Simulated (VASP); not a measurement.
# ScPdF3 (Pm-3m) in VASP: notebook, part 2 of 2

VASP 6.6.1. Earlier steps stand in the parts before.

## (3) Single point, PBE

This run uses another cell than the first one, of 11.15 Å³/atom, 0.690 times its volume.

INCAR reads:

```
SYSTEM = ScPdF3
  PREC = Accurate
  ENCUT = 520
  EDIFF = 1E-7
  ISMEAR = 0
  SIGMA = 0.1
  LREAL = .FALSE.
  LASPH = .TRUE.
  NELM = 100
  ALGO = Normal
  ISIF = 2
  LWAVE = .FALSE.
  LCHARG = .TRUE.
  GGA = PE
  LELF = .TRUE.
  LVHAR = .TRUE.
  NBANDS = 29
```

KPOINTS reads:

```
Automatic mesh
0
G
  4 4 4
  0 0 0
```

POSCAR reads:

```
ScPdF3
1.0
    3.8198053900      0.0000000000      0.0000000000
    0.0000000000      3.8198053900      0.0000000000
    0.0000000000      0.0000000000      3.8198053900
Sc Pd F
1 1 3
Direct
    0.5000000000      0.5000000000      0.5000000000
    0.0000000000      0.0000000000      0.0000000000
    0.5000000000      0.0000000000      0.0000000000
    0.0000000000      0.5000000000      0.0000000000
    0.0000000000      0.0000000000      0.5000000000
```

Potentials or basis: VASP PAW PBE potentials, release 64 (Sc_sv, Pd, F).

Run with:

```console
> cat potpaw_PBE.64/Sc_sv/POTCAR potpaw_PBE.64/Pd/POTCAR potpaw_PBE.64/F/POTCAR > POTCAR
> mpirun -np 1 vasp_std > vasp.out
```

OUTCAR:

```text
SYSTEM = ScPdF3
   PREC = Accurate
   ENCUT = 520
   EDIFF = 1E-7
   ISMEAR = 0
   LREAL = .FALSE.
   LASPH = .TRUE.
   NELM = 100
   ISIF = 2
   GGA = PE

 ion  position               nearest neighbor table
   1  0.500  0.500  0.500-   2 3.31   2 3.31   2 3.31   2 3.31   2 3.31   2 3.31   2 3.31   2 3.31

   2  0.000  0.000  0.000-   3 1.91   4 1.91   5 1.91   5 1.91   4 1.91   3 1.91   1 3.31   1 3.31
                             1 3.31   1 3.31   1 3.31   1 3.31   1 3.31   1 3.31
   3  0.500  0.000  0.000-   2 1.91   2 1.91
   4  0.000  0.500  0.000-   2 1.91   2 1.91
   5  0.000  0.000  0.500-   2 1.91   2 1.91

  LATTYP: Found a simple cubic cell.
 ALAT       =     3.8198053900

  Lattice vectors:

 A1 = (   3.8198053900,   0.0000000000,   0.0000000000)
 A2 = (   0.0000000000,   3.8198053900,   0.0000000000)
 A3 = (   0.0000000000,   0.0000000000,   3.8198053900)

Analysis of symmetry for initial positions (statically):
=====================================================================
 Subroutine PRICEL returns:
 Original cell was already a primitive cell.

 Routine SETGRP: Setting up the symmetry group for a
 simple cubic supercell.

 Subroutine GETGRP returns: Found 48 space group operations
 (whereof 48 operations were pure point group operations)
 out of a pool of 48 trial point group operations.

The static configuration has the point symmetry O_h .

Analysis of symmetry for dynamics (positions and initial velocities):
=====================================================================
 Subroutine PRICEL returns:
 Original cell was already a primitive cell.

 Routine SETGRP: Setting up the symmetry group for a
 simple cubic supercell.

 Subroutine GETGRP returns: Found 48 space group operations
 (whereof 48 operations were pure point group operations)
 out of a pool of 48 trial point group operations.

The dynamic configuration has the point symmetry O_h .

 Subroutine INISYM returns: Found 48 space group operations
[... 109 lines left out ...]
  volume/ion in A,a.u.               =      11.15        75.22
  Fermi-wavevector in a.u.,A,eV,Ry     =   1.489761  2.815241 30.196617  2.219389
  Thomas-Fermi vector in A             =   2.602629
   LORBIT       =      0    0 simple, 1 ext, 2 COOP (PROOUT), +10 PAW based schemes
   GGA     = PE    functional components
   LHFCALC =     F    Hartree Fock is set to
   AEXX    =    0.0000 exact exchange contribution
   IVDW    =     0    specifies the selected vdW correction
   LEPSILON=     F    determine dielectric tensor
   LRPA    =     F    only Hartree local field effects (RPA)
 non-spin polarized calculation
 Gauss-broadening in eV      SIGMA  =   0.10
  energy-cutoff  :      520.00
  volume of cell :       55.73
 maximum number of plane-waves:      1516
   NGX = 15   NGY = 15   NGZ = 15

 number of electron      41.9999982 magnetization

 Free energy of the ion-electron system (eV)
  ---------------------------------------------------
  ext. energy  EPLUGINS =         0.00000000
  ---------------------------------------------------
  free energy    TOTEN  =       -19.27518060 eV

  energy without entropy =      -19.25295636  energy(sigma->0) =      -19.26406848

 E-fermi :   8.7490     XC(G=0): -11.5334

 val. band max:        8.7168838432   @ k =   0.5000   0.0000   0.0000
 cond. band min:       8.7534327332   @ k =   0.2500   0.0000   0.0000
 fundamental gap:      0.0365488901
 Fermi energy:         8.7490098357

 k-point     1 :       0.0000    0.0000    0.0000
  band No.  band energies     occupation
      1     -42.5475      2.00000
      2     -21.2067      2.00000
      3     -21.2067      2.00000
      4     -21.2067      2.00000
      5     -19.3283      2.00000
      6     -18.6663      2.00000
[... 309 lines left out ...]
     28      15.3215      0.00000
     29      15.3215      0.00000

------------------------ aborting loop because EDIFF is reached ----------------------------------------

  FORCE on cell =-STRESS in cart. coord.  units (eV):
  Direction    XX          YY          ZZ          XY          YZ          ZX
  --------------------------------------------------------------------------------------
  -------------------------------------------------------------------------------------
  Total       22.3372709     22.3372709     22.3372709     -0.0000000     -0.0000000      0.0000000
  in kB      642.1211617    642.1211617    642.1211617     -0.0000000     -0.0000000      0.0000000
  external PRESSURE =     642.1211617 kB  Pullay stress =       0.0000000 kB

 VOLUME and BASIS-vectors are now :
 -----------------------------------------------------------------------------
  energy-cutoff  :      520.00
  volume of cell :       55.73
      direct lattice vectors                 reciprocal lattice vectors
     3.819805390  0.000000000  0.000000000     0.261793442  0.000000000  0.000000000
     0.000000000  3.819805390  0.000000000     0.000000000  0.261793442  0.000000000
     0.000000000  0.000000000  3.819805390     0.000000000  0.000000000  0.261793442

 POSITION                                       TOTAL-FORCE (eV/Angst)
 -----------------------------------------------------------------------------------
      1.90990      1.90990      1.90990         0.000000      0.000000      0.000000
      0.00000      0.00000      0.00000         0.000000      0.000000      0.000000
      1.90990      0.00000      0.00000         0.000000      0.000000      0.000000
      0.00000      1.90990      0.00000         0.000000      0.000000      0.000000
      0.00000      0.00000      1.90990         0.000000      0.000000      0.000000
 -----------------------------------------------------------------------------------
    total drift:                                0.000000      0.000000     -0.000000

  FREE ENERGIE OF THE ION-ELECTRON SYSTEM (eV)
  ---------------------------------------------------
  free  energy   TOTEN  =       -19.2751806025 eV

  energy  without entropy=      -19.2529563571  energy(sigma->0) =      -19.26406848
```

Wall time 16 s (1 thread of AMD EPYC 9R45 (Zen 5), shared host); peak memory 0.13 GiB.

Results:

- Free energy: -19.2752 eV
- Pressure: 64.2 GPa
- Band gap on the k mesh: none (metal or under the smearing width)

Caveat: the k mesh is coarse (spacing up to 0.41 Å⁻¹), so the values aren't converged; the pressure on the cell as given is tens of GPa.
